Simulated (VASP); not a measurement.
Method: PBE0 hybrid, VASP's PBE PAW potentials (set 64) (plane waves; VASP).

Input for VASP

### INCAR
```
AEXX = 0.25
ALGO = Normal
EDIFF = 1E-6
ENCUT = 300
GGA = PE
HFRCUT = -1
ISIF = 2
ISMEAR = 0
ISYM = 3
LASPH = T
LCHARG = F
LHFCALC = T
LMAXMIX = 4
LREAL = F
LWAVE = F
NELM = 100
PREC = Accurate
PRECFOCK = Fast
SIGMA = 0.01
SYSTEM = CdI2
```

File KPOINTS:
```
Automatic mesh
0
Gamma
5 5 1
0 0 0
```

File POSCAR:
```
CdI2
1
    4.3174340000     0.0000000000     0.0000000000
   -2.1587170000     3.7390080000     0.0000000000
    0.0000000000     0.0000000000    21.9932240000
Cd I
3 6
Direct
  0.6666670000   0.3333330000   0.3331200000
  0.3333330000   0.6666670000   0.6668800000
  0.0000000000   0.0000000000   0.0000000000
  0.3333330000   0.6666670000   0.0788700000
  0.6666670000   0.3333330000   0.9211300000
  0.3333330000   0.6666670000   0.4117000000
  0.6666670000   0.3333330000   0.5883000000
  0.0000000000   0.0000000000   0.2544000000
  0.0000000000   0.0000000000   0.7456000000
```

POTCAR, in this order: Cd I (PBE.64 set). Program: vasp_std.

The resulting files:

**OUTCAR**
```
 ion  position               nearest neighbor table
   1  0.667  0.333  0.333-   6 3.03   6 3.03   6 3.03   8 3.03   8 3.03   8 3.03
   2  0.333  0.667  0.667-   7 3.03   7 3.03   7 3.03   9 3.03   9 3.03   9 3.03
   3  0.000  0.000  0.000-   4 3.04   5 3.04   5 3.04   4 3.04   5 3.04   4 3.04
   4  0.333  0.667  0.079-   3 3.04   3 3.04   3 3.04
   5  0.667  0.333  0.921-   3 3.04   3 3.04   3 3.04
   6  0.333  0.667  0.412-   1 3.03   1 3.03   1 3.03
   7  0.667  0.333  0.588-   2 3.03   2 3.03   2 3.03
   8  0.000  0.000  0.254-   1 3.03   1 3.03   1 3.03
   9  0.000  0.000  0.746-   2 3.03   2 3.03   2 3.03
  LATTYP: Found a hexagonal cell.
 ALAT       =     4.3174340000
 C/A-ratio  =     5.0940498453
 Subroutine PRICEL returns:
 Original cell was already a primitive cell.
 Subroutine GETGRP returns: Found 12 space group operations
The static configuration has the point symmetry D_3d.
The dynamic configuration has the point symmetry D_3d.
 Subroutine INISYM returns: Found 12 space group operations
 Subroutine IBZKPT returns following result:
 Found      5 irreducible k-points:

 Following reciprocal coordinates:
            Coordinates               Weight
  0.000000  0.000000  0.000000      1.000000
  0.200000  0.000000  0.000000      6.000000
  0.400000  0.000000  0.000000      6.000000
  0.200000  0.200000  0.000000      6.000000
  0.400000  0.200000  0.000000      6.000000
 Subroutine IBZKPT_HF returns following result:
   k-points           NKPTS =      5   k-points in BZ     NKDIM =     25   number of bands    NBANDS=     46
   number of dos      NEDOS =    301   number of ions     NIONS =      9
   total plane-waves  NPLWV =  72576
   dimension x,y,z NGX =    24 NGY =   24 NGZ =  126
   dimension x,y,z NGXF=    48 NGYF=   48 NGZF=  252
   ions per type =               3   6
   PREC   = accura    normal or accurate (medium, high low for compatibility)
   ISTART =      0    job   : 0-new  1-cont  2-samecut
   ICHARG =      2    charge: 1-file 2-atom 10-const
   ISPIN  =      1    spin polarized calculation?
   LNONCOLLINEAR =      F non collinear calculations
   LSORBIT =      F    spin-orbit coupling
   INIWAV =      1    electr: 0-lowe 1-rand  2-diag
   ENCUT  =  300.0 eV  22.05 Ry    4.70 a.u.   6.10  6.10 31.06*2*pi/ulx,y,z
   NELM   =    100;   NELMIN=  2; NELMDL= -5     # of ELM steps
   EDIFF  = 0.1E-05   stopping-criterion for ELM
   LREAL  =      F    real-space projection
   NLSPLINE    = F    spline interpolate recip. space projectors
   LMAXMIX     =    4 max onsite mixed and CHGCAR
   VOSKOWN=      0    Vosko Wilk Nusair interpolation
   EDIFFG = 0.1E-04   stopping-criterion for IOM
   NSW    =      0    number of steps for IOM
   NBLOCK =      1;   KBLOCK =      1    inner block; outer block
   IBRION =     -1    ionic relax: 0-MD 1-quasi-New 2-CG
   NFREE  =      0    steps in history (QN), initial steepest desc. (CG)
   ISIF   =      2    stress and relaxation
   ISYM   =      3    0-nonsym 1-usesym 2-fastsym
   TEIN   =    0.0    initial temperature
   TEBEG  =    0.0;   TEEND  =   0.0 temperature during run
   SMASS  =  -3.00    Nose mass-parameter (am)
   PSTRESS=    0.0 pullay stress
   NELECT =      78.0000    total number of electrons
   EFERMI =   0.00;   METHOD = LEGACY
   ISMEAR =     0;   SIGMA  =   0.01  broadening in eV -4-tet -1-fermi 0-gaus
   IALGO  =     38    algorithm
   LDIAG  =      T    sub-space diagonalisation (order eigenvalues)
   IMIX   =      1    mixing-type and parameters
     AMIX     =   0.40;   BMIX     =  1.00
     AMIX_MAG =   1.60;   BMIX_MAG =  1.00
     AMIN     =   0.10
   GGA     = PE    functional components
   VOSKOWN =     0    Vosko Wilk Nusair interpolation
   LHFCALC =     T    Hartree Fock is set to
   NKREDX  =     1    reduce k-point grid by
   AEXX    =    0.2500 exact exchange contribution
...
```

### OSZICAR
```
       N       E                     dE             d eps       ncg     rms          rms(c)
DAV:   1    -0.978871553550E+04   -0.97887E+04   -0.26019E+04   476   0.929E+02
DAV:   2    -0.102049899741E+05   -0.41627E+03   -0.40678E+03   572   0.249E+02
DAV:   3    -0.102347579605E+05   -0.29768E+02   -0.29627E+02   508   0.656E+01
DAV:   4    -0.102355475628E+05   -0.78960E+00   -0.78923E+00   564   0.117E+01
DAV:   5    -0.239247445089E+02    0.10212E+05   -0.43162E+01   466   0.389E+01    0.162E+01
DAV:   6    -0.233388110162E+02    0.58593E+00   -0.34376E+00   466   0.857E+00    0.118E+01
DAV:   7    -0.232637682634E+02    0.75043E-01   -0.88668E-01   524   0.351E+00    0.824E+00
DAV:   8    -0.232706802498E+02   -0.69120E-02   -0.11840E-01   520   0.131E+00    0.531E+00
DAV:   9    -0.232592711255E+02    0.11409E-01   -0.10122E-02   502   0.512E-01    0.303E+00
DAV:  10    -0.232537047005E+02    0.55664E-02   -0.60242E-03   496   0.324E-01    0.164E+00
DAV:  11    -0.232523284558E+02    0.13762E-02   -0.25446E-03   506   0.183E-01    0.875E-01
DAV:  12    -0.232519838675E+02    0.34459E-03   -0.55151E-04   522   0.925E-02    0.486E-01
DAV:  13    -0.232518717297E+02    0.11214E-03   -0.11580E-04   506   0.530E-02    0.282E-01
DAV:  14    -0.232518397274E+02    0.32002E-04   -0.36560E-05   490   0.334E-02    0.165E-01
DAV:  15    -0.232518332334E+02    0.64940E-05   -0.12964E-05   520   0.205E-02    0.966E-02
DAV:  16    -0.232518329111E+02    0.32228E-06   -0.42465E-06   480   0.120E-02
   1 F= -.23251833E+02 E0= -.23251833E+02  d E =-.102560E-20
```

**OUTCAR**
```
------------------------ aborting loop because EDIFF is reached ----------------------------------------
  FORCE on cell =-STRESS in cart. coord.  units (eV):
  Direction    XX          YY          ZZ          XY          YZ          ZX
  --------------------------------------------------------------------------------------
  Total       -1.5255179     -1.5255183     -1.7002422     -0.0000000      0.0000000      0.0000000
  in kB       -6.8842543     -6.8842560     -7.6727381     -0.0000000      0.0000000      0.0000000
  external PRESSURE =      -7.1470828 kB  Pullay stress =       0.0000000 kB
  volume of cell :      355.03
      direct lattice vectors                 reciprocal lattice vectors
     4.317434000  0.000000000  0.000000000     0.231619059  0.133725309  0.000000000
    -2.158717000  3.739008000  0.000000000     0.000000000  0.267450618  0.000000000
     0.000000000  0.000000000 21.993224000     0.000000000  0.000000000  0.045468550
  FREE ENERGIE OF THE ION-ELECTRON SYSTEM (eV)
  ---------------------------------------------------
  free  energy   TOTEN  =       -23.2518329111 eV

  energy  without entropy=      -23.2518329111  energy(sigma->0) =      -23.25183291

  exchange ACFDT corr.  =         0.00000000  see jH, gK, PRB 81, 115126
```
(Selected blocks of OUTCAR.)

At this cut-off the stress carries a Pulay error, which pulls relaxed volumes low.

The structure comes from a computed database's CdI2 entry; how it stands against other phases isn't given here. The cell was not relaxed at this level. The run is one of a series of settings (KPOINTS 5×5×1 Γ-centred mesh against the base run), some of them coarse on purpose.
